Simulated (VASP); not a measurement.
# NiTe2 (Fm-3m) in VASP: a series of runs

The runs below take NiTe2 through single point, relaxation of cell and atoms, with PBEsol, r2SCAN+rVV10.

All numbers are computed with VASP 6.6.1; they aren't measurements. Logs are shortened: lines on timing, memory, paths and dates and some standing lists are left out, and cuts for length are marked.

## (1) The cell of the first run

It takes space group Fm-3m (No. 225, cubic). The conventional cell has a = 6.459 Å, b = 6.459 Å, c = 6.459 Å, α = 90.00°, β = 90.00°, γ = 90.00°. Within 3.7 Å of Ni (site symmetry m-3m) lie 8 Te at 2.80 Å. Te (site symmetry -43m) has 4 Ni at 2.80 Å and 6 Te at 3.23 Å within 3.7 Å.

## (2) Single point, PBEsol

File INCAR:

```
SYSTEM = NiTe2
PREC = Accurate
ENCUT = 600
EDIFF = 1E-6
ISMEAR = -1
SIGMA = 0.03
LREAL = .FALSE.
LASPH = .TRUE.
NELM = 120
ALGO = Normal
ISIF = 2
LWAVE = .FALSE.
LCHARG = .FALSE.
GGA = PS
NBANDS = 18
GGA_COMPAT = .FALSE.
```

File KPOINTS:

```
Automatic mesh
0
G
  6 6 6
  0 0 0
```

File POSCAR:

```
NiTe2
1.0
    0.0000000000      3.2294843069      3.2294843069
    3.2294843069      0.0000000000      3.2294843069
    3.2294843069      3.2294843069      0.0000000000
Ni Te
1 2
Direct
    0.0000000000      0.0000000000      0.0000000000
    0.2500000000      0.2500000000      0.2500000000
    0.7500000000      0.7500000000      0.7500000000
```

Potentials or basis: VASP PAW PBE potentials, release 64 (Ni, Te).

The run is started by

```bash
$ cat potpaw_PBE.64/Ni/POTCAR potpaw_PBE.64/Te/POTCAR > POTCAR
$ mpirun -np 1 vasp_std > vasp.out
```

OUTCAR:

```text
SYSTEM = NiTe2
   PREC = Accurate
   ENCUT = 600
   EDIFF = 1E-6
   ISMEAR = -1
   LREAL = .FALSE.
   LASPH = .TRUE.
   NELM = 120
   ISIF = 2
   GGA = PS

 ion  position               nearest neighbor table
   1  0.000  0.000  0.000-   3 2.80   3 2.80   3 2.80   2 2.80   3 2.80   2 2.80   2 2.80   2 2.80

   2  0.250  0.250  0.250-   1 2.80   1 2.80   1 2.80   1 2.80   3 3.23   3 3.23   3 3.23   3 3.23
                             3 3.23   3 3.23
   3  0.750  0.750  0.750-   1 2.80   1 2.80   1 2.80   1 2.80   2 3.23   2 3.23   2 3.23   2 3.23
                             2 3.23   2 3.23

  LATTYP: Found a face centered cubic cell.
 ALAT       =     6.4589686138

  Lattice vectors:

 A1 = (   0.0000000000,   3.2294843069,   3.2294843069)
 A2 = (   3.2294843069,   0.0000000000,   3.2294843069)
 A3 = (   3.2294843069,   3.2294843069,   0.0000000000)

Analysis of symmetry for initial positions (statically):
=====================================================================
 Subroutine PRICEL returns:
 Original cell was already a primitive cell.

 Routine SETGRP: Setting up the symmetry group for a
 face centered cubic supercell.

 Subroutine GETGRP returns: Found 48 space group operations
 (whereof 48 operations were pure point group operations)
 out of a pool of 48 trial point group operations.

The static configuration has the point symmetry O_h .

Analysis of symmetry for dynamics (positions and initial velocities):
=====================================================================
 Subroutine PRICEL returns:
 Original cell was already a primitive cell.

 Routine SETGRP: Setting up the symmetry group for a
 face centered cubic supercell.

 Subroutine GETGRP returns: Found 48 space group operations
 (whereof 48 operations were pure point group operations)
 out of a pool of 48 trial point group operations.

The dynamic configuration has the point symmetry O_h .

 Subroutine INISYM returns: Found 48 space group operations
 (whereof 48 operations are pure point group operations),
 and found     1 'primitive' translations

----------------------------------------------------------------------------------------

                                     Primitive cell

  volume of cell :      67.3643
[... 76 lines left out ...]
   ISPIN  =      1    spin polarized calculation?
   LNONCOLLINEAR =      F non collinear calculations
   LSORBIT =      F    spin-orbit coupling
   LASPH  =      T    aspherical Exc in radial PAW
   ENCUT  =  600.0 eV  44.10 Ry    6.64 a.u.   9.12  9.12  9.12*2*pi/ulx,y,z
   NELM   =    120;   NELMIN=  2; NELMDL= -5     # of ELM steps
   EDIFF  = 0.1E-05   stopping-criterion for ELM
   LREAL  =      F    real-space projection
   EDIFFG = 0.1E-04   stopping-criterion for IOM
   NSW    =      0    number of steps for IOM
   IBRION =     -1    ionic relax: 0-MD 1-quasi-New 2-CG
   NFREE  =      0    steps in history (QN), initial steepest desc. (CG)
   ISIF   =      2    stress and relaxation
   ISYM   =      2    0-nonsym 1-usesym 2-fastsym
   POTIM  = 0.5000    time-step for ionic-motion
   TEBEG  =    0.0;   TEEND  =   0.0 temperature during run
   PSTRESS=    0.0 pullay stress
   NELECT =      22.0000    total number of electrons
   NUPDOWN=      -1.0000    fix difference up-down
   EMIN   =  10.00;   EMAX   =-10.00  energy-range for DOS
   EFERMI =   0.00;   METHOD = LEGACY
   ISMEAR =    -1;   SIGMA  =   0.03  broadening in eV -4-tet -1-fermi 0-gaus
   EFERMI_NEDOS =   21; number of points for ismear=-14 and -15
   IALGO  =     38    algorithm
   IMIX   =      4    mixing-type and parameters
     AMIX     =   0.40;   BMIX     =  1.00
     AMIX_MAG =   1.60;   BMIX_MAG =  1.00
  volume/ion in A,a.u.               =      22.45       151.53
  Fermi-wavevector in a.u.,A,eV,Ry     =   1.127386  2.130450 17.292987  1.270999
  Thomas-Fermi vector in A             =   2.264072
   LORBIT       =      0    0 simple, 1 ext, 2 COOP (PROOUT), +10 PAW based schemes
   GGA     = PS    functional components
   LHFCALC =     F    Hartree Fock is set to
   AEXX    =    0.0000 exact exchange contribution
   IVDW    =     0    specifies the selected vdW correction
   LEPSILON=     F    determine dielectric tensor
   LRPA    =     F    only Hartree local field effects (RPA)
 non-spin polarized calculation
  energy-cutoff  :      600.00
  volume of cell :       67.36
 maximum number of plane-waves:      2272
   NGX = 19   NGY = 19   NGZ = 19

 number of electron      21.9999992 magnetization

 Free energy of the ion-electron system (eV)
  ---------------------------------------------------
  ext. energy  EPLUGINS =         0.00000000
  ---------------------------------------------------
  free energy    TOTEN  =       -12.88376275 eV

  energy without entropy =      -12.87424271  energy(sigma->0) =      -12.87900273

 E-fermi :   8.6647     XC(G=0): -10.6256

 val. band max:        8.6534084477   @ k =  -0.3333   0.1667   0.0000
 cond. band min:       8.7251521171   @ k =   0.3333   0.1667   0.0000
 fundamental gap:      0.0717436694
 Fermi energy:         8.6646510806

 k-point     1 :       0.0000    0.0000    0.0000
  band No.  band energies     occupation
      1      -5.8568      2.00000
      2      -0.4101      2.00000
      3       3.8772      2.00000
      4       3.8772      2.00000
      5       3.8772      2.00000
      6       6.7335      2.00000
[... 313 lines left out ...]
      5       4.3043      2.00000
      6       6.0095      2.00000
[... 10 lines left out ...]
     17      16.5566      0.00000
     18      18.0051      0.00000

------------------------ aborting loop because EDIFF is reached ----------------------------------------

  FORCE on cell =-STRESS in cart. coord.  units (eV):
  Direction    XX          YY          ZZ          XY          YZ          ZX
  --------------------------------------------------------------------------------------
  -------------------------------------------------------------------------------------
  Total        0.0337240      0.0337240      0.0337240     -0.0000000      0.0000000      0.0000000
  in kB        0.8020847      0.8020847      0.8020847     -0.0000000      0.0000000      0.0000000
  external PRESSURE =       0.8020847 kB  Pullay stress =       0.0000000 kB

 VOLUME and BASIS-vectors are now :
 -----------------------------------------------------------------------------
  energy-cutoff  :      600.00
  volume of cell :       67.36
      direct lattice vectors                 reciprocal lattice vectors
     0.000000000  3.229484307  3.229484307    -0.154823480  0.154823480  0.154823480
     3.229484307  0.000000000  3.229484307     0.154823480 -0.154823480  0.154823480
     3.229484307  3.229484307  0.000000000     0.154823480  0.154823480 -0.154823480

 POSITION                                       TOTAL-FORCE (eV/Angst)
 -----------------------------------------------------------------------------------
      0.00000      0.00000      0.00000        -0.000000     -0.000000     -0.000000
      1.61474      1.61474      1.61474         0.000000     -0.000000     -0.000000
      4.84423      4.84423      4.84423        -0.000000      0.000000      0.000000
 -----------------------------------------------------------------------------------
    total drift:                               -0.000000      0.000000      0.000000

  FREE ENERGIE OF THE ION-ELECTRON SYSTEM (eV)
  ---------------------------------------------------
  free  energy   TOTEN  =       -12.8837627516 eV

  energy  without entropy=      -12.8742427149  energy(sigma->0) =      -12.87900273
```

OSZICAR:

```text
N       E                     dE             d eps       ncg     rms          rms(c)
DAV:   1     0.117798115518E+03    0.11780E+03   -0.99876E+03   576   0.128E+03
DAV:   2    -0.484974361087E+01   -0.12265E+03   -0.11707E+03   616   0.243E+02
DAV:   3    -0.132519604249E+02   -0.84022E+01   -0.82137E+01   724   0.683E+01
DAV:   4    -0.134688881416E+02   -0.21693E+00   -0.21609E+00   728   0.101E+01
DAV:   5    -0.134754307258E+02   -0.65426E-02   -0.65418E-02   680   0.191E+00    0.197E+01
DAV:   6    -0.168139161897E+02   -0.33385E+01   -0.28097E+01   620   0.834E+01    0.190E+01
DAV:   7    -0.128918881841E+02    0.39220E+01   -0.81777E+00   652   0.713E+01    0.717E+00
DAV:   8    -0.131042205043E+02   -0.21233E+00   -0.19862E+00   738   0.168E+01    0.596E+00
DAV:   9    -0.128850491846E+02    0.21917E+00   -0.11476E+00   658   0.147E+01    0.171E+00
DAV:  10    -0.128862670152E+02   -0.12178E-02   -0.23852E-02   610   0.105E+00    0.145E+00
DAV:  11    -0.128839434895E+02    0.23235E-02   -0.66843E-03   620   0.121E+00    0.626E-01
DAV:  12    -0.128837933863E+02    0.15010E-03   -0.65157E-04   666   0.169E-01    0.112E-01
DAV:  13    -0.128837720791E+02    0.21307E-04   -0.27360E-05   716   0.376E-02    0.750E-02
DAV:  14    -0.128837629685E+02    0.91106E-05   -0.27333E-05   658   0.359E-02    0.127E-02
DAV:  15    -0.128837627516E+02    0.21693E-06   -0.62385E-06   726   0.173E-02
   1 F= -.12883763E+02 E0= -.12879003E+02  d E =-.952004E-02
```

stdout:

```text
POSCAR found type information on POSCAR NiTe
 POSCAR found :  2 types and       3 ions
 scaLAPACK will be used
 -----------------------------------------------------------------------------
|                                                                             |
|                                                                             |
|     You enforced a specific xc type in the INCAR file but a different       |
|     I HOPE YOU KNOW WHAT YOU ARE DOING!                                     |
|                                                                             |
 -----------------------------------------------------------------------------

 LDA part: xc-table for (Slater+PW92), standard interpolation
 POSCAR, INCAR and KPOINTS ok, starting setup
 FFT: planning ... GRIDC
 FFT: planning ... GRID_SOFT
 FFT: planning ... GRID
 WAVECAR not read
 entering main loop
```

Wall time 31 s (1 thread of Intel Xeon 8481C, shared host); peak memory 0.21 GiB.

What came out:

```
Free energy            : -12.8838 eV
Pressure               : 0.1 GPa
Band gap on the k mesh : zero (bands 11 and 12 overlap by 1.40 eV)
```

Levels at points of the mesh, in eV from the Fermi level:
```
           k point  band 9  band 10  band 11  band 12  band 13  band 14
(0.00, 0.00, 0.00)   -0.34    -0.34    -0.23    -0.23    -0.23     2.40
(0.50, 0.00, 0.00)   -1.88    -1.88    -1.19    -0.14    -0.14     5.09
(0.50, 0.50, 0.00)   -1.78    -1.35     0.79     2.30     2.30     2.84
```

Caveat: the structure was generated, so it needn't be the stable form of NiTe2; the PAW data sets were made with another functional, which shifts forces and pressure a little; spin-orbit coupling is left out, which moves the levels of the heavy elements.

## (3) Relaxation of cell and atoms, PBEsol

This run uses another cell than the first one, of 24.58 Å³/atom.

File INCAR:

```
SYSTEM = NiTe2
ALGO = Normal
EDIFF = 1E-7
EDIFFG = -0.01
ENCUT = 600
GGA = PS
GGA_COMPAT = .FALSE.
IBRION = 2
ISIF = 3
ISMEAR = -1
LASPH = .TRUE.
LCHARG = .FALSE.
LREAL = .FALSE.
LWAVE = .FALSE.
NELM = 120
NELMIN = 4
NSW = 100
PREC = Accurate
SIGMA = 0.03
```

File KPOINTS:

```
k-points
0
G
  6 6 6
  0 0 0
```

File POSCAR:

```
NiTe2
1.0
    0.0000000000      3.3283682527      3.3283682527
    3.3283682527      0.0000000000      3.3283682527
    3.3283682527      3.3283682527      0.0000000000
Ni Te
1 2
Direct
    0.0000000000      0.0000000000      0.0000000000
    0.2500000000      0.2500000000      0.2500000000
    0.7500000000      0.7500000000      0.7500000000
```

Potentials or basis: VASP PAW PBE potentials, release 64 (Ni, Te).

The run is started by

```bash
$ cat potpaw_PBE.64/Ni/POTCAR potpaw_PBE.64/Te/POTCAR > POTCAR
$ mpirun -np 1 vasp_std > vasp.out
```

Run time: 3.4 min. Hardware: 1 thread of Intel Xeon 8481C, shared host; peak memory 0.25 GiB.

The run converged. Its results:

```yaml
Free_energy: -12.8846 eV
Relaxed_volume: 22.48 Å³/atom
Relaxed_cell: a = 4.569 Å, b = 4.569 Å, c = 4.569 Å, α = 60.00°, β = 60.00°, γ = 60.00°
Space_group_after_relaxing_to_0.1_Å: Fm-3m (No. 225)
Energy_gained_by_relaxing: 44.0 meV/atom
Ionic_steps: 3
Pressure_after_relaxing: 0.0 GPa
Band_gap_on_the_k_mesh: zero (bands 11 and 12 overlap by 1.40 eV)
```

The path:
| step | energy change (eV) | largest force (eV/Å) | pressure (GPa) | volume (Å³) |
| --- | --- | --- | --- | --- |
| 1 | 0.0000 | 0.0000 | -6.14 | 73.74 |
| 2 | -0.0850 | 0.0000 | 4.82 | 64.14 |
| 3 | -0.1321 | 0.0000 | -0.03 | 67.45 |

Final structure:
```yaml
crystal:
  lattice:
    - [0.00000, 3.23083, 3.23083]
    - [3.23083, 0.00000, 3.23083]
    - [3.23083, 3.23083, 0.00000]
  atoms:
    - { symbol: Ni, position: [0.00000, 0.00000, 0.00000] }
    - { symbol: Te, position: [0.25000, 0.25000, 0.25000] }
    - { symbol: Te, position: [0.75000, 0.75000, 0.75000] }
```

Levels at points of the mesh, in eV from the Fermi level:
```
           k point  band 7  band 8  band 9  band 10  band 11  band 12  band 13  band 14  band 15
(0.00, 0.00, 0.00)   -1.93   -0.34   -0.34    -0.34    -0.23    -0.23    -0.23     2.41     2.41
(0.50, 0.00, 0.00)   -3.22   -2.57   -1.87    -1.87    -1.19    -0.13    -0.13     5.09     6.09
(0.50, 0.50, 0.00)   -2.31   -2.09   -1.78    -1.34     0.79     2.30     2.30     2.83     6.75
```

Caveat: the structure was generated, so it needn't be the stable form of NiTe2; the PAW data sets were made with another functional, which shifts forces and pressure a little; spin-orbit coupling is left out, which moves the levels of the heavy elements.

(Continued in part 2 of 2.)

The gap in the log of VASP goes by the Fermi energy; the results here count the filled bands.